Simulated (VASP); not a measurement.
# From one sheet to two: GeSe monolayer, part 2 of 6

What are the lattice, gap and band positions of GeSe monolayer, and what does a second sheet change?

VASP 6.6.1, plane waves and PAW; the level of theory is named at each step.

So far. Step 2 (Relaxing the monolayer): The run ended after 20 ionic steps, 0.098 eV below its first step, once forces and stress met EDIFFG = -0.015.

## (3) A second relaxation

Level of this step: optB86b-vdW; plane waves and PAW (Ge, Se) (VASP).

The plane waves were chosen for the start cell, so the relaxation is repeated from its end.

INCAR

```
SYSTEM = GeSe
PREC = Normal
ENCUT = 350
EDIFF = 1E-06
NELM = 120
ISMEAR = 0
SIGMA = 0.03
LREAL = .FALSE.
ALGO = Normal
GGA = MK
AGGAC = 0
LUSE_VDW = .TRUE.
PARAM1 = 0.1234
PARAM2 = 1
LASPH = .TRUE.
NBANDS = 16
LORBIT = 11
LWAVE = .FALSE.
LCHARG = .FALSE.
KPAR = 4
IBRION = 2
NSW = 30
ISIF = 3
EDIFFG = -0.015
POTIM = 0.4
IDIPOL = 3
LDIPOL = .TRUE.
DIPOL = 0.5 0.5 0.5
LATTICE_CONSTRAINTS = .TRUE. .TRUE. .FALSE.
```

POSCAR

```
GeSe
1.0
    4.1980486521      0.0000000000      0.0000000000
    0.0000000000      3.9782767816      0.0000000000
    0.0000000000      0.0000000000     22.0000000000
Ge Se
2 2
Direct
    0.0966573651      0.0000000000      0.5550766602
    0.5966573651      0.5000000000      0.4449233398
    0.5233426349      0.5000000000      0.5598123743
    0.0233426349      0.0000000000      0.4401876257
```

KPOINTS

```
Automatic mesh
0
Gamma
7 8 1
0 0 0
```

The projector-augmented-wave data sets are Ge and Se (PBE family, release 64).

Command:

```
> mpirun -np 4 vasp_std
```

The program printed:

```text
[banner, memory and clock lines left out]
running    4 mpi-ranks, on    1 nodes
 distrk:  each k-point on    1 cores,    4 groups
 distr:  one band on    1 cores,    1 groups

 POSCAR found type information on POSCAR GeSe
 POSCAR found :  2 types and       4 ions
 [... a notice as in an earlier step ...]

 [... a notice as in an earlier step ...]

 LDA part: xc-table for (Slater+PW92), standard interpolation
 POSCAR, INCAR and KPOINTS ok, starting setup
 FFT: planning ... GRIDC
 FFT: planning ... GRID_SOFT
 FFT: planning ... GRID
 WAVECAR not read
 entering main loop
       N       E                     dE             d eps       ncg     rms          rms(c)
DAV:   1     0.121457593102E+03    0.12146E+03   -0.50560E+03   640   0.637E+02
DAV:   2     0.530236356499E+01   -0.11616E+03   -0.11069E+03   984   0.130E+02
DAV:   3    -0.108926931874E+02   -0.16195E+02   -0.16076E+02   872   0.588E+01
DAV:   4    -0.113000430563E+02   -0.40735E+00   -0.40602E+00   880   0.111E+01
DAV:   5    -0.113076576093E+02   -0.76146E-02   -0.75828E-02   856   0.137E+00    0.450E+00
DAV:   6    -0.110572425398E+02    0.25042E+00   -0.53718E-01   768   0.336E+00    0.280E+00
DAV:   7    -0.110433597392E+02    0.13883E-01   -0.17250E-01   864   0.198E+00    0.776E-01
DAV:   8    -0.110362779694E+02    0.70818E-02   -0.17493E-02   888   0.691E-01    0.180E-01
DAV:   9    -0.110332817551E+02    0.29962E-02   -0.32888E-03   880   0.315E-01    0.857E-02
DAV:  10    -0.110316565577E+02    0.16252E-02   -0.54788E-04   888   0.899E-02    0.434E-02
DAV:  11    -0.110293143008E+02    0.23423E-02   -0.14068E-03   840   0.137E-01    0.257E-02
DAV:  12    -0.110288934006E+02    0.42090E-03   -0.22563E-04   744   0.864E-02    0.116E-02
DAV:  13    -0.110285928070E+02    0.30059E-03   -0.13176E-04   696   0.788E-02    0.987E-03
DAV:  14    -0.110287271511E+02   -0.13434E-03   -0.93244E-05   640   0.650E-02    0.340E-03
DAV:  15    -0.110287959645E+02   -0.68813E-04   -0.73030E-06   768   0.167E-02    0.265E-03
DAV:  16    -0.110288872777E+02   -0.91313E-04   -0.18538E-05   728   0.195E-02    0.817E-04
DAV:  17    -0.110289081068E+02   -0.20829E-04   -0.24575E-06   704   0.563E-03    0.490E-04
DAV:  18    -0.110289154127E+02   -0.73059E-05   -0.18447E-06   728   0.442E-03    0.128E-04
DAV:  19    -0.110289155382E+02   -0.12551E-06   -0.20446E-07   568   0.164E-03
   1 F= -.11028916E+02 E0= -.11028916E+02  d E =-.110289E+02
 curvature:   0.00 expect dE= 0.000E+00 dE for cont linesearch  0.000E+00
 trial: gam= 0.00000 g(F)=  0.123E-04 g(S)=  0.309E-04 ort = 0.000E+00 (trialstep = 0.100E+01)
 search vector abs. value=  0.432E-04
 reached required accuracy - stopping structural energy minimisation
```

Wall time 1.7 min (4 MPI ranks of Intel Xeon Platinum 8375C at 2.90GHz (Ice Lake), shared host); peak memory 1.8 GiB.

From OUTCAR (step 3):

```text
  LATTYP: Found a simple orthorhombic cell.
 ALAT       =     3.9782767816
 B/A-ratio  =     1.0552429815
 C/A-ratio  =     5.5300325261

 Found     20 irreducible k-points:

   ENCUT  =  350.0 eV  25.72 Ry    5.07 a.u.   6.40  6.07 33.56*2*pi/ulx,y,z

   NELECT =      20.0000    total number of electrons

 E-fermi :  -2.3848

 k-point     1 :       0.0000    0.0000    0.0000
  band No.  band energies     occupation
    ...
      6      -5.9822      2.00000
      7      -5.8014      2.00000
      8      -4.4435      2.00000
      9      -4.4115      2.00000
     10      -3.3622      2.00000
     11      -1.0727      0.00000
     12       0.4419      0.00000
     13       0.9674      0.00000
     14       1.1113      0.00000
     15       1.5663      0.00000
    ...

 k-point     2 :       0.1429    0.0000    0.0000
  band No.  band energies     occupation
    ...
      6      -5.6609      2.00000
      7      -5.6314      2.00000
      8      -4.3302      2.00000
      9      -3.9490      2.00000
     10      -3.4805      2.00000
     11      -1.0501      0.00000
     12       0.5069      0.00000
     13       0.6579      0.00000
     14       0.9606      0.00000
     15       1.1604      0.00000
    ...

Total vdW correction in eV:      3.7510313

  Total       -0.0566163      0.0010586      0.0186360      0.0000000      0.0000000      0.0000000
  in kB       -0.2468808      0.0046163      0.0812639      0.0000000      0.0000000      0.0000000
  external PRESSURE =      -0.0536669 kB  Pullay stress =       0.0000000 kB

 POSITION                                       TOTAL-FORCE (eV/Angst)
 -----------------------------------------------------------------------------------
      0.40577      0.00000     12.21169        -0.001674      0.000000      0.010254
      2.50480      1.98914      9.78831        -0.001674      0.000000     -0.010254
      2.19702      1.98914     12.31587         0.001674      0.000000      0.006972
      0.09799      0.00000      9.68413         0.001674      0.000000     -0.006972
 -----------------------------------------------------------------------------------
    total drift:                               -0.000868     -0.000000      0.000001

  FREE ENERGIE OF THE ION-ELECTRON SYSTEM (eV)
  ---------------------------------------------------
  free  energy   TOTEN  =       -11.0289155382 eV

  energy  without entropy=      -11.0289155382  energy(sigma->0) =      -11.02891554

Total vdW correction in eV:      3.7510358

 vacuum level on the upper side and lower side of the slab         1.451         1.451

[... 9 parts as in an earlier step ...]

[... 6 further parts left out ...]
```

CONTCAR:

```
GeSe
   1.00000000000000
     4.1980486520999998    0.0000000000000000    0.0000000000000000
     0.0000000000000000    3.9782767816000000    0.0000000000000000
     0.0000000000000000    0.0000000000000000   22.0000000000000000
  Ge              Se
     2     2
Direct
     0.0966573651000004    0.0000000000000000    0.5550766602000010
     0.5966573651000004    0.5000000000000000    0.4449233397999990
     0.5233426348999970    0.5000000000000000    0.5598123743000016
     0.0233426348999970    0.0000000000000000    0.4401876256999984
```

Little changed from the start: no atom moved by 0.005 Å and no cell edge by 0.1 %.

This step gave:

- electronic cycles: 19
- Fermi energy: -2.385 eV

The start already met the threshold, so nothing moved.

## (4) Potential and states of the slab

A static run writes the electrostatic potential without exchange and correlation (LVHAR), which is flat in the vacuum and gives the level to count from. The dipole correction cancels the field that unlike faces would set up across the vacuum.

INCAR

```
SYSTEM = GeSe
PREC = Normal
ENCUT = 350
EDIFF = 1E-06
NELM = 120
ISMEAR = 0
SIGMA = 0.03
LREAL = .FALSE.
ALGO = Fast
GGA = MK
AGGAC = 0
LUSE_VDW = .TRUE.
PARAM1 = 0.1234
PARAM2 = 1
LASPH = .TRUE.
NBANDS = 16
LORBIT = 11
LWAVE = .FALSE.
LCHARG = .TRUE.
IDIPOL = 3
LDIPOL = .TRUE.
DIPOL = 0.5 0.5 0.5
LVHAR = .TRUE.
LVACPOTAV = .TRUE.
NEDOS = 1500
LELF = .TRUE.
```

POSCAR is that of step 3.

KPOINTS is that of step 3.

KPOINTS_OPT

```
Line mode
14
Line-mode
Reciprocal
  0.00000000   0.00000000   0.00000000 GAMMA
 -0.50000000   0.00000000   0.00000000 X

 -0.50000000   0.00000000   0.00000000 X
 -0.50000000  -0.50000000   0.00000000 S

 -0.50000000  -0.50000000   0.00000000 S
  0.00000000  -0.50000000   0.00000000 Y

  0.00000000  -0.50000000   0.00000000 Y
  0.00000000   0.00000000   0.00000000 GAMMA

  0.00000000   0.00000000   0.00000000 GAMMA
 -0.50000000  -0.50000000   0.00000000 S
```

Command:

```
> mpirun -np 4 vasp_std
```

The program printed:

```text
[banner, memory and clock lines left out]
running    4 mpi-ranks, on    1 nodes
 distrk:  each k-point on    4 cores,    1 groups
 distr:  one band on    1 cores,    4 groups

 POSCAR found type information on POSCAR GeSe
 POSCAR found :  2 types and       4 ions
 [... a notice as in an earlier step ...]

 [... a notice as in an earlier step ...]

 LDA part: xc-table for (Slater+PW92), standard interpolation
 POSCAR, INCAR and KPOINTS ok, starting setup
 FFT: planning ... GRIDC
 FFT: planning ... GRID_SOFT
 FFT: planning ... GRID
 WAVECAR not read
 entering main loop
       N       E                     dE             d eps       ncg     rms          rms(c)
[... 1 cycle as in an earlier step ...]
DAV:   2     0.530236356475E+01   -0.11616E+03   -0.11069E+03   984   0.130E+02
DAV:   3    -0.108926931878E+02   -0.16195E+02   -0.16076E+02   872   0.588E+01
DAV:   4    -0.113000430568E+02   -0.40735E+00   -0.40602E+00   880   0.111E+01
DAV:   5    -0.113076576097E+02   -0.76146E-02   -0.75828E-02   856   0.137E+00    0.450E+00
RMM:   6    -0.110583944386E+02    0.24926E+00   -0.38004E-01   640   0.247E+00    0.274E+00
RMM:   7    -0.110460358353E+02    0.12359E-01   -0.18546E-01   700   0.184E+00    0.835E-01
RMM:   8    -0.110353320816E+02    0.10704E-01   -0.22592E-02   736   0.746E-01    0.122E-01
RMM:   9    -0.110332038890E+02    0.21282E-02   -0.34812E-03   811   0.302E-01    0.720E-02
RMM:  10    -0.110300887698E+02    0.31151E-02   -0.36882E-03   826   0.237E-01    0.403E-02
RMM:  11    -0.110292682466E+02    0.82052E-03   -0.11135E-03   834   0.125E-01    0.335E-02
RMM:  12    -0.110286350125E+02    0.63323E-03   -0.59348E-04   812   0.123E-01    0.198E-02
RMM:  13    -0.110286115514E+02    0.23461E-04   -0.19667E-04   760   0.903E-02    0.946E-03
RMM:  14    -0.110287424901E+02   -0.13094E-03   -0.88695E-05   799   0.597E-02    0.353E-03
RMM:  15    -0.110288368091E+02   -0.94319E-04   -0.23666E-05   745   0.249E-02    0.177E-03
RMM:  16    -0.110288892126E+02   -0.52403E-04   -0.10711E-05   710   0.138E-02    0.175E-03
RMM:  17    -0.110289146762E+02   -0.25464E-04   -0.57138E-06   702   0.863E-03    0.371E-04
RMM:  18    -0.110289155209E+02   -0.84471E-06   -0.16516E-06   566   0.333E-03
   1 F= -.11028916E+02 E0= -.11028916E+02  d E =-.824110E-12
 Start KPOINTS_OPT (optional k-point list driver)
k-point batch [1-20\70]
       N       E                     dE             ncg
DAV:   1    -0.778353820365E+03   -0.55022E+04      640
DAV:   2    -0.288255414990E+04   -0.21042E+04     1128
DAV:   3    -0.317456297312E+04   -0.29201E+03      832
DAV:   4    -0.318148476922E+04   -0.69218E+01      816
DAV:   5    -0.318159585780E+04   -0.11109E+00      832
DAV:   6    -0.318159949963E+04   -0.36418E-02      824
DAV:   7    -0.318159961944E+04   -0.11982E-03      880
DAV:   8    -0.318159962183E+04   -0.23911E-05      648
DAV:   9    -0.318159962202E+04   -0.18315E-06      568
[...]
k-point batch [61-70\70]
       N       E                     dE             ncg
DAV:   1    -0.234637725247E+02   -0.42748E+04      320
DAV:   2    -0.122565318341E+04   -0.12022E+04      472
DAV:   3    -0.137873206653E+04   -0.15308E+03      376
DAV:   4    -0.138286128215E+04   -0.41292E+01      496
DAV:   5    -0.138292103514E+04   -0.59753E-01      408
DAV:   6    -0.138292319616E+04   -0.21610E-02      496
DAV:   7    -0.138292323640E+04   -0.40237E-04      408
DAV:   8    -0.138292323823E+04   -0.18317E-05      408
DAV:   9    -0.138292323827E+04   -0.35546E-07      336
```

Wall time 68 s (4 MPI ranks); peak memory 1.1 GiB.

Parts of OUTCAR (step 4):

```text
 Found     20 irreducible k-points:

   NELECT =      20.0000    total number of electrons

 E-fermi :  -2.4213

 k-point     1 :       0.0000    0.0000    0.0000
  band No.  band energies     occupation
    ...
      6      -5.9819      2.00000
      7      -5.8011      2.00000
      8      -4.4433      2.00000
      9      -4.4113      2.00000
     10      -3.3619      2.00000
     11      -1.0724      0.00000
     12       0.4421      0.00000
     13       0.9665      0.00000
     14       1.1113      0.00000
     15       1.5602      0.00000
    ...

 k-point     2 :       0.1429    0.0000    0.0000
  band No.  band energies     occupation
    ...
      6      -5.6607      2.00000
      7      -5.6311      2.00000
      8      -4.3299      2.00000
      9      -3.9487      2.00000
     10      -3.4803      2.00000
     11      -1.0498      0.00000
     12       0.5072      0.00000
     13       0.6581      0.00000
     14       0.9608      0.00000
     15       1.1603      0.00000
    ...

Total vdW correction in eV:      3.7510299

  Total       -0.0574290      0.0001573      0.0180049      0.0000000      0.0000000      0.0000000
  in kB       -0.2504245      0.0006859      0.0785119      0.0000000      0.0000000      0.0000000
  external PRESSURE =      -0.0570756 kB  Pullay stress =       0.0000000 kB

 POSITION                                       TOTAL-FORCE (eV/Angst)
 -----------------------------------------------------------------------------------
      0.40577      0.00000     12.21169        -0.001673      0.000000      0.010265
      2.50480      1.98914      9.78831        -0.001673      0.000000     -0.010265
      2.19702      1.98914     12.31587         0.001673      0.000000      0.006935
      0.09799      0.00000      9.68413         0.001673      0.000000     -0.006935
 -----------------------------------------------------------------------------------
    total drift:                               -0.001008     -0.000000      0.000001

  FREE ENERGIE OF THE ION-ELECTRON SYSTEM (eV)
  ---------------------------------------------------
  free  energy   TOTEN  =       -11.0289155209 eV

  energy  without entropy=      -11.0289155209  energy(sigma->0) =      -11.02891552

Total vdW correction in eV:      3.7510452

 vacuum level on the upper side and lower side of the slab         2.092         2.092

[... 11 parts as in an earlier step ...]

[... 5 further parts left out ...]
```

Numbers from this step:

```
electronic cycles                                 : 18
Fermi energy                                      : -2.421 eV
least gap on mesh and path                        : 1.092 eV
least direct gap on mesh and path                 : 1.131 eV
vacuum levels                                     : 2.092, 2.092 eV
ionisation potentials of the upper and lower face : 4.599, 4.599 eV
electron affinities of the upper and lower face   : 3.507, 3.507 eV
```

Electronic bands along the path, in eV, zero at the valence-band top; v1 is the highest filled band, c1 the lowest empty one:

| point | v4 | v3 | v2 | v1 | c1 | c2 | c3 | c4 |
| --- | --- | --- | --- | --- | --- | --- | --- | --- |
| Γ | -3.29 | -1.94 | -1.90 | -0.85 | 1.43 | 2.95 | 3.47 | 3.62 |
| 0.46 of the way | -2.71 | -1.72 | -1.16 | -0.87 | 1.56 | 2.28 | 2.78 | 3.20 |
| X | -1.93 | -1.93 | -0.46 | -0.46 | 1.53 | 1.53 | 2.05 | 2.05 |
| 0.46 of the way | -2.77 | -2.77 | -1.47 | -1.47 | 2.70 | 2.70 | 3.24 | 3.24 |
| S | -3.75 | -3.75 | -1.94 | -1.94 | 3.11 | 3.11 | 4.88 | 4.88 |
| 0.46 of the way | -3.00 | -3.00 | -1.79 | -1.79 | 2.81 | 2.81 | 3.50 | 3.50 |
| Y | -2.07 | -2.07 | -0.77 | -0.77 | 1.40 | 1.40 | 1.74 | 1.74 |
| 0.54 of the way | -2.83 | -1.89 | -1.04 | -1.02 | 1.54 | 2.26 | 2.69 | 3.41 |
| Γ | -3.29 | -1.94 | -1.90 | -0.85 | 1.43 | 2.95 | 3.47 | 3.62 |
| 0.54 of the way | -3.10 | -2.01 | -1.72 | -0.57 | 1.61 | 2.17 | 2.77 | 3.86 |
| S | -3.75 | -3.75 | -1.94 | -1.94 | 3.11 | 3.11 | 4.88 | 4.88 |

Of the projections kept (Ge, Se), the largest for each band there; the rest of the weight can lie on other orbitals:

| point | v4 | v3 | v2 | v1 | c1 | c2 | c3 | c4 |
| --- | --- | --- | --- | --- | --- | --- | --- | --- |
| Γ | Se 0.70 | Se 0.78 | Se 0.80 | Se 0.81 | Ge 0.87 | Ge 0.58 | Ge 0.57 | Ge 0.73 |
| X | Se 0.83 | Se 0.83 | Ge 0.50 | Ge 0.50 | Ge 0.58 | Ge 0.58 | Ge 0.77 | Ge 0.77 |
| S | Se 0.70 | Se 0.70 | Se 0.64 | Se 0.64 | Ge 0.64 | Ge 0.64 | Se 0.55 | Se 0.55 |
| Y | Se 0.85 | Se 0.85 | Ge 0.56 | Ge 0.56 | Ge 0.56 | Ge 0.56 | Ge 0.74 | Ge 0.74 |
| Γ | Se 0.70 | Se 0.78 | Se 0.80 | Se 0.81 | Ge 0.87 | Ge 0.58 | Ge 0.57 | Ge 0.73 |
| S | Se 0.70 | Se 0.70 | Se 0.64 | Se 0.64 | Ge 0.64 | Ge 0.64 | Se 0.55 | Se 0.55 |

Zero at the Fermi level. Table of planar average of the electrostatic potential by height:

| height (Å) | planar average of the electrostatic potential (eV) |
| --- | --- |
| 0.0 | 4.51 |
| 0.5 | 4.51 |
| 1.0 | 4.51 |
| 1.5 | 4.51 |
| 2.0 | 4.51 |
| 2.5 | 4.51 |
| 3.0 | 4.51 |
| 3.5 | 4.51 |
| 4.0 | 4.51 |
| 4.5 | 4.51 |
| 5.0 | 4.51 |
| 5.5 | 4.51 |
| 6.0 | 4.51 |
| 6.5 | 4.51 |
| 7.0 | 4.49 |
| 7.5 | 4.42 |
| 8.0 | 4.14 |
| 8.5 | 2.93 |
| 9.0 | -2.60 |
| 9.5 | -9.67 |
| 10.0 | -9.61 |
| 10.5 | -2.49 |
| 11.0 | 1.50 |
| 11.5 | -2.49 |
| 12.0 | -9.61 |
| 12.5 | -9.67 |
| 13.0 | -2.60 |
| 13.5 | 2.93 |
| 14.0 | 4.14 |
| 14.5 | 4.42 |
| 15.0 | 4.49 |
| 15.5 | 4.51 |
| 16.0 | 4.51 |
| 16.5 | 4.51 |
| 17.0 | 4.51 |
| 17.5 | 4.51 |
| 18.0 | 4.51 |
| 18.5 | 4.51 |
| 19.0 | 4.51 |
| 19.5 | 4.51 |
| 20.0 | 4.51 |
| 20.5 | 4.51 |
| 21.0 | 4.51 |
| 21.5 | 4.51 |

Density of states in the PAW spheres, an atom over height of the layer and energy from the Fermi level.

Ten even steps from '_' (0.00 states/eV) to '@' (0.86 states/eV), each cell a mean:
```
________
________
..____..
##====##
++----++
::....::
%%----%%
%%::::%%
**::::**
**::::**
**----**
**----**
..____..
........
..____..
________
________
________
__....__
__....__
..::::..
--@@@@--
```
Columns: height of the layer (Å) from 9.7 to 12.3 (not evenly spaced); rows upwards: energy from the Fermi level (eV) from -7.9 to 0.5.

Valence density in the ca plane at fractional y = 0.000, with atoms of Ge and Se within 0.2 Å of it. It is the smooth field of the valence electrons, not physical close to the nuclei.

Ten even steps from '0' (-0.13 e/Å³) to '9' (0.79 e/Å³), each cell a mean:
```
11111111111111111124896895445554321111111111
11111111111111111123589863333433211111111111
11111111111111111112345432222222111111111111
11111111111111111111222222112221111111111111
11111111111111111111122211112221111111111111
11111111111111111111112211122222111111111111
11111111111111111111222222223332211111111111
11111111111111111112345433234443211111111111
11111111111111111123689864444344321111111111
11111111111111111124996996552135321111111111
11111111111111111125970597554345321111111111
```
Columns run along c (16.0 Å, from fractional 0.08 to 0.81 of the cell), rows up along a (4.2 Å). Atoms in or near the plane, at fractional coordinates: Ge at (0.56, 0.10), Se at (0.44, 0.02).

ELF in the ca plane at fractional y = 0.000, with atoms of Ge and Se within 0.2 Å of it. It is the smooth field of the valence electrons, not physical close to the nuclei.

Values, 6 rows by 16 columns, each cell a mean:
```
0.00 0.00 0.02 0.00 0.00 0.07 0.49 0.81 0.76 0.54 0.81 0.83 0.30 0.01 0.00 0.00
0.00 0.00 0.03 0.00 0.00 0.01 0.14 0.48 0.53 0.15 0.21 0.17 0.02 0.00 0.00 0.00
0.00 0.00 0.00 0.00 0.00 0.00 0.01 0.06 0.09 0.04 0.07 0.04 0.01 0.00 0.00 0.00
0.00 0.00 0.00 0.00 0.00 0.01 0.07 0.29 0.30 0.15 0.35 0.23 0.03 0.00 0.00 0.00
0.00 0.00 0.00 0.00 0.00 0.05 0.45 0.83 0.79 0.56 0.76 0.78 0.25 0.01 0.00 0.00
0.00 0.00 0.00 0.01 0.01 0.12 0.64 0.83 0.70 0.76 0.86 0.95 0.53 0.03 0.00 0.00
```
Columns run along c (16.0 Å, from fractional 0.08 to 0.81 of the cell), rows up along a (4.2 Å). Atoms in or near the plane, at fractional coordinates: Ge at (0.56, 0.10), Se at (0.44, 0.02).

The map of layer states is cut here 0.5 eV above the Fermi level, so it leaves out the states above that.

The vacuum level lies 4.60 eV above the highest filled level at the upper face; both faces agree, as the slab has next to no dipole.

(Part 2 of 6 ends here.)

[Lines on the potential files, build, host, timing and source positions are cut from VASP's logs without a mark.]

[Logs are printed without paths, hosts, clocks, repeated set-up lines and the standing remarks that a program may print on its own settings, such as how far it seeks lower states.]

[Hosts, paths, dates, database ids (printed as entryN), source tags and the programs' standing remarks are cut or masked in the printed files.]

[Runs that stopped without an error message from VASP are left out.]

[In band tables of VASP the shares of atoms and orbitals are scaled to a sum of 1 inside the atoms' spheres.]
